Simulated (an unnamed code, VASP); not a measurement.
# Ta (Ta slab, plane (3, 3, 2)) in two plane-wave programs, part 3 of 3

Wanted: the spread between two codes on one cell, functional and k mesh. Of the first pair: The structure shown is the start of the unnamed-code relaxation below; VASP solves that cell, so the two are compared at the walk's first step.

VASP 6.6.1 and the unnamed code.

So far. Step 4 (Differences): The forces differ by 2.0 meV/Å r.m.s., which is 0.5 % of the r.m.s. force of 0.390 eV/Å (both taken over all components). Where the cell holds vacuum, a pressure given here is an average over it and none of the material. Step 5 (unnamed code: relaxation, PBE): This is the run of step 2 again, met here at its other cell.

**6. VASP: single point, PBE, relaxed atoms in a fixed cell, pair 2**

Level of this step: PBE; plane waves and PAW (Ta_pv) (VASP).

The same cell, functional, mesh and smearing now go to VASP, with its own data sets.

The input, INCAR:

```
SYSTEM = Ta
PREC = Accurate
ENCUT = 400
EDIFF = 1E-06
NELM = 120
ISMEAR = -1
SIGMA = 0.1
LREAL = .FALSE.
ALGO = Normal
GGA = PE
NBANDS = 180
LASPH = .TRUE.
LORBIT = 11
LWAVE = .FALSE.
LCHARG = .FALSE.
ISIF = 2
GGA_COMPAT = .FALSE.
KPAR = 4
```

The input, POSCAR:

```
Ta
1.0
    4.6705251426      0.0000000000      0.0000000000
    0.0000000000      5.4766761838      0.0000000000
    0.0000000000      0.0000000000     30.0109202606
Ta
28
Direct
    0.5000000000      0.3636363635      0.1666060206
    0.0000000000      0.0909090908      0.1900677523
    0.5000000000      0.8181818181      0.2135294839
    0.0000000000      0.5454545454      0.2369912156
    0.5000000000      0.2727272727      0.2604529472
    0.0000000000      0.0034577316      0.2829761248
    0.5000000000      0.7258373158      0.3068895683
    0.0000000000      0.4535697829      0.3310993405
    0.5000000000      0.1808807620      0.3547715074
    0.0000000000      0.9087178150      0.3782764134
    0.5000000000      0.6373651207      0.4020085159
    0.0000000000      0.3644636227      0.4258055790
    0.5000000000      0.0925215163      0.4499159278
    0.0000000000      0.8190766369      0.4733826074
    0.5000000000      0.5476806866      0.4971576990
    0.0000000000      0.2742339986      0.5206291596
    0.5000000000      0.0014422708      0.5446067601
    0.0000000000      0.7286217853      0.5685177626
    0.5000000000      0.4560356998      0.5920405124
    0.0000000000      0.1838440477      0.6158984582
    0.5000000000      0.9088060658      0.6400050379
    0.0000000000      0.6368059067      0.6630705354
    0.5000000000      0.3663845434      0.6868177862
    0.0000000000      0.0893816369      0.7084840002
    0.5000000000      0.8247412439      0.7381696108
    0.0000000000      0.5311139441      0.7564252236
    0.5000000000      0.2880576908      0.7786610231
    0.0000000000      0.0039734486      0.7948806767
```

The input, KPOINTS:

```
Automatic mesh
0
Gamma
5 5 1
0 0 0
```

The projector-augmented-wave data sets are Ta_pv (PBE family, release 64).

The run is started by

```bash
> mpirun -np 4 vasp_std
```

The log of the run:

```text
[banner, memory and clock lines left out]
running    4 mpi-ranks, on    1 nodes
[...]
[... a notice as in an earlier step ...]

 LDA part: xc-table for (Slater+PW92), standard interpolation
 POSCAR, INCAR and KPOINTS ok, starting setup
[...]
entering main loop
       N       E                     dE             d eps       ncg     rms          rms(c)
DAV:   1     0.293340905031E+04    0.29334E+04   -0.15477E+05  3920   0.139E+03
DAV:   2    -0.171058548038E+03   -0.31045E+04   -0.30314E+04  3620   0.444E+02
DAV:   3    -0.337782750381E+03   -0.16672E+03   -0.15772E+03  4288   0.852E+01
DAV:   4    -0.345685279713E+03   -0.79025E+01   -0.76531E+01  4208   0.163E+01
[...]
DAV:  38    -0.322350592686E+03   -0.38255E-05   -0.87768E-07  2304   0.239E-03    0.151E-03
DAV:  39    -0.322350593968E+03   -0.12824E-05   -0.41111E-07  2168   0.139E-03    0.929E-04
DAV:  40    -0.322350594269E+03   -0.30105E-06   -0.13890E-07  2040   0.844E-04
   1 F= -.32235059E+03 E0= -.32170994E+03  d E =-.128130E+01
```

OUTCAR, selected parts (step 6):

```text
  Total       -4.6100042     -3.1270319     -4.7490984      0.0000000      0.5692083      0.0000000
  in kB       -9.6216557     -6.5265069     -9.9119627      0.0000000      1.1880089      0.0000000
  external PRESSURE =      -8.6867084 kB  Pullay stress =       0.0000000 kB

 POSITION                                       TOTAL-FORCE (eV/Angst)
 -----------------------------------------------------------------------------------
      2.33526      1.99152      5.00000         0.000000     -0.262312      1.846849
      0.00000      0.49788      5.70411         0.000000     -0.068757      0.350028
      2.33526      4.48092      6.40822         0.000000      0.561681     -0.369681
      0.00000      2.98728      7.11232         0.000000     -0.457134     -1.064567
      2.33526      1.49364      7.81643         0.000000      0.222701     -0.784444
      0.00000      0.01894      8.49237         0.000000      0.002078      0.001374
      2.33526      3.97518      9.21004         0.000000      0.000527      0.000421
      0.00000      2.48405      9.93660         0.000000      0.002525     -0.001024
      2.33526      0.99063     10.64702         0.000000     -0.000036      0.000044
      0.00000      4.97675     11.35242         0.000000      0.001473     -0.000332
      2.33526      3.49064     12.06465         0.000000     -0.000303     -0.001475
      0.00000      1.99605     12.77882         0.000000     -0.000470     -0.002918
      2.33526      0.50671     13.50239         0.000000      0.001616      0.000212
      0.00000      4.48582     14.20665         0.000000     -0.000186      0.001187
[...]
-----------------------------------------------------------------------------------
    total drift:                                0.000000     -0.000576     -0.000584

  FREE ENERGIE OF THE ION-ELECTRON SYSTEM (eV)
  ---------------------------------------------------
  free  energy   TOTEN  =      -322.3505942690 eV

  energy  without entropy=     -321.0692899164  energy(sigma->0) =     -321.70994209

[... 2 parts as in an earlier step ...]

[... 1 further part left out ...]
[key lines of the parts left out:]
E-fermi :   2.4313
```

**7. Side by side**

What differs besides the data sets and the points named for the pairs above, as far as they apply: the data sets hold 364 valence electrons in the unnamed code (on its PAW soft_1 files) and 308 in VASP. Total energies have different zeros and are not compared.

Forces on 8 of the 28 atoms, those with the largest forces and the largest differences (eV/Å; atoms numbered as in POSCAR):

```
atom        unnamed x, y, z           VASP x, y, z
 Ta1   0.000, -0.262, 1.847   0.000, -0.262, 1.847
 Ta2   0.000, -0.073, 0.353   0.000, -0.069, 0.350
 Ta3   0.000, 0.566, -0.365   0.000, 0.562, -0.370
 Ta4  0.000, -0.454, -1.061  0.000, -0.457, -1.065
 Ta5   0.000, 0.222, -0.778   0.000, 0.223, -0.784
Ta24   0.000, -0.006, 0.023   0.000, -0.007, 0.024
Ta26   0.000, 0.002, -0.005   0.000, 0.008, -0.002
Ta28   0.000, 0.019, -0.001    0.000, 0.016, 0.009
```

The forces differ by 2.2 meV/Å r.m.s., which is 0.8 % of the r.m.s. force of 0.269 eV/Å (both taken over all components). Where the cell holds vacuum, a pressure given here is an average over it and none of the material.

**8. Outcome**

```yaml
r_m_s_force_difference_single_point_pbe_start_cell_pair_1: 0.52 % of the r.m.s. force
r_m_s_force_difference_single_point_pbe_relaxed_atoms_in_a_fixed_cell_pair_2: 0.81 % of the r.m.s. force
```

What this shows: The r.m.s. force difference is 0.81 % of the r.m.s. force (single point, PBE, relaxed atoms in a fixed cell, pair 2), within the 3 % picked in this series as the mark of a large difference. The data sets hold unlike numbers of valence electrons (364 in the unnamed code and 308 in VASP), so part of the differences may come from the potentials. How closely two codes agree says nothing of how well the functional describes the real material.

[Lines on the potential files, build, host, timing and source positions are cut from VASP's logs without a mark.]

[Logs are printed without paths, hosts, clocks, repeated set-up lines and the standing remarks that a program may print on its own settings, such as how far it seeks lower states.]

[Hosts, paths, dates, database ids (printed as entryN), source tags and the programs' standing remarks are cut or masked in the printed files.]

[VASP runs that did not converge can be left out without a line of their own.]
